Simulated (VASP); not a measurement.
All values below come from PBEsol GGA, VASP's PBE PAW potentials (set 64) (plane waves; VASP 6.6.1).

The input files of a VASP run:

**KPOINTS**
```
Automatic mesh
0
Gamma
7 7 7
0 0 0
```

**POSCAR**
```
SnSe
1.0
  0.0000000000   2.9502260000   2.9502260000
  2.9502260000   0.0000000000   2.9502260000
  2.9502260000   2.9502260000   0.0000000000
Sn Se
1 1
direct
  0.0000000000   0.0000000000   0.0000000000
  0.5000000000   0.5000000000   0.5000000000
```

### INCAR
```
SYSTEM=SnSe
PREC=Accurate; ENCUT=300; LREAL=.FALSE.
LASPH=.TRUE.
EDIFF=1E-6; NELM=100; ALGO=Normal
LMAXMIX=4
ISMEAR=-1; SIGMA=0.1
GGA=PS
ISIF=2
LWAVE=.FALSE.; LCHARG=.FALSE.
```

POTCAR, in this order: Sn_d Se (PBE.64 set). Program: vasp_std.

What VASP printed:

File OUTCAR:
```
 ion  position               nearest neighbor table
   1  0.000  0.000  0.000-   2 2.95   2 2.95   2 2.95   2 2.95   2 2.95   2 2.95
   2  0.500  0.500  0.500-   1 2.95   1 2.95   1 2.95   1 2.95   1 2.95   1 2.95
  LATTYP: Found a face centered cubic cell.
 ALAT       =     5.9004520000
 Subroutine PRICEL returns:
 Original cell was already a primitive cell.
 Subroutine GETGRP returns: Found 48 space group operations
The static configuration has the point symmetry O_h .
The dynamic configuration has the point symmetry O_h .
 Subroutine INISYM returns: Found 48 space group operations
 Subroutine IBZKPT returns following result:
 Found     20 irreducible k-points:

 Following reciprocal coordinates:
            Coordinates               Weight
  0.000000  0.000000  0.000000      1.000000
  0.142857  0.000000  0.000000      8.000000
  0.285714  0.000000  0.000000      8.000000
  0.428571  0.000000  0.000000      8.000000
  0.142857  0.142857  0.000000      6.000000
  0.285714  0.142857  0.000000     24.000000
  0.428571  0.142857  0.000000     24.000000
 -0.428571  0.142857  0.000000     24.000000
 -0.285714  0.142857  0.000000     24.000000
...
```

OSZICAR:
```
       N       E                     dE             d eps       ncg     rms          rms(c)
DAV:   1     0.102518805197E+03    0.10252E+03   -0.77395E+03   572   0.123E+03
DAV:   2    -0.130438039244E+01   -0.10382E+03   -0.10218E+03   656   0.300E+02
DAV:   3    -0.896546390678E+01   -0.76611E+01   -0.76370E+01   698   0.831E+01
DAV:   4    -0.911764633139E+01   -0.15218E+00   -0.15216E+00   620   0.133E+01
DAV:   5    -0.912251524420E+01   -0.48689E-02   -0.48689E-02   784   0.208E+00    0.338E+00
DAV:   6    -0.898344030649E+01    0.13907E+00   -0.34287E-01   782   0.443E+00    0.206E+00
DAV:   7    -0.897861158635E+01    0.48287E-02   -0.62376E-02   624   0.142E+00    0.895E-01
DAV:   8    -0.897840167056E+01    0.20992E-03   -0.59241E-03   656   0.811E-01    0.749E-02
DAV:   9    -0.897832237580E+01    0.79295E-04   -0.81008E-04   786   0.276E-01    0.442E-02
DAV:  10    -0.897833615886E+01   -0.13783E-04   -0.69580E-05   608   0.558E-02    0.110E-02
DAV:  11    -0.897833734622E+01   -0.11874E-05   -0.85157E-06   696   0.300E-02    0.246E-03
DAV:  12    -0.897833741653E+01   -0.70308E-07   -0.56648E-07   346   0.111E-02
   1 F= -.89783374E+01 E0= -.89755883E+01  d E =-.549820E-02
```

OUTCAR:
```
------------------------ aborting loop because EDIFF is reached ----------------------------------------
  FORCE on cell =-STRESS in cart. coord.  units (eV):
  Direction    XX          YY          ZZ          XY          YZ          ZX
  --------------------------------------------------------------------------------------
  Total        0.3607008      0.3607008      0.3607008     -0.0000000      0.0000000     -0.0000000
  in kB       11.2528306     11.2528306     11.2528306     -0.0000000      0.0000000     -0.0000000
  external PRESSURE =      11.2528306 kB  Pullay stress =       0.0000000 kB
  volume of cell :       51.36
      direct lattice vectors                 reciprocal lattice vectors
     0.000000000  2.950226000  2.950226000    -0.169478542  0.169478542  0.169478542
     2.950226000  0.000000000  2.950226000     0.169478542 -0.169478542  0.169478542
     2.950226000  2.950226000  0.000000000     0.169478542  0.169478542 -0.169478542
 POSITION                                       TOTAL-FORCE (eV/Angst)
 -----------------------------------------------------------------------------------
      0.00000      0.00000      0.00000        -0.000000     -0.000000     -0.000000
      2.95023      2.95023      2.95023         0.000000      0.000000      0.000000
 -----------------------------------------------------------------------------------
    total drift:                                0.000000     -0.000000     -0.000000
  FREE ENERGIE OF THE ION-ELECTRON SYSTEM (eV)
  ---------------------------------------------------
  free  energy   TOTEN  =        -8.9783374165 eV

  energy  without entropy=       -8.9728392185  energy(sigma->0) =       -8.97558832
```
(Selected blocks of OUTCAR.)

File OUTCAR:
```
 val. band max:        6.1369488571   @ k =  -0.2857   0.1429   0.0000

 cond. band min:       6.7455592056   @ k =  -0.2857   0.1429   0.0000


 Fermi energy:         6.4413067092

 k-point     1 :       0.0000    0.0000    0.0000
  band No.  band energies     occupation
      1     -15.3257      2.00000
      2     -15.3257      2.00000
      3     -15.3232      2.00000
      4     -15.3232      2.00000
      5     -15.3232      2.00000
      6      -8.1777      2.00000
      7       1.2198      2.00000
      8       3.7676      2.00000
      9       3.7676      2.00000
     10       3.7676      2.00000
     11      10.6387      0.00000
     12      10.6387      0.00000
     13      10.6387      0.00000
     14      11.8599      0.00000

 k-point     2 :       0.1429    0.0000    0.0000
  band No.  band energies     occupation
      1     -15.3272      2.00000
      2     -15.3272      2.00000
      3     -15.3224      2.00000
      4     -15.3201      2.00000
      5     -15.3201      2.00000
      6      -8.0181      2.00000
      7       0.3250      2.00000
      8       3.7942      2.00000
      9       3.7942      2.00000
     10       4.4682      2.00000
     11       9.4706      0.00000
     12       9.6332      0.00000
     13       9.6332      0.00000
     14      11.8628      0.00000

 k-point     3 :       0.2857    0.0000    0.0000
  band No.  band energies     occupation
      1     -15.3319      2.00000
      2     -15.3319      2.00000
      3     -15.3216      2.00000
      4     -15.3133      2.00000
      5     -15.3132      2.00000
      6      -7.6009      2.00000
      7      -1.1085      2.00000
      8       3.8866      2.00000
      9       3.8866      2.00000
     10       5.3616      1.99996
     11       8.0197      0.00000
     12       8.2605      0.00000
     13       8.2605      0.00000
     14      12.4049      0.00000

 k-point     4 :       0.4286    0.0000    0.0000
  band No.  band energies     occupation
...
```

At this cut-off the stress carries a Pulay error, which pulls relaxed volumes low. Unless said otherwise, spin-orbit coupling is left out, though it shifts the bands of the heavy elements here.

The structure is rocksalt SnSe from a computed database, not the layered orthorhombic phase that is stable at ambient conditions. The printed band edges are only those on the 7×7×7 mesh, which misses the L point, near which rocksalt SnSe has its band edges, so the true gap can be much smaller or closed. The cell was not relaxed at this level, and its volume was set 5.9 % below that of the database's cell.
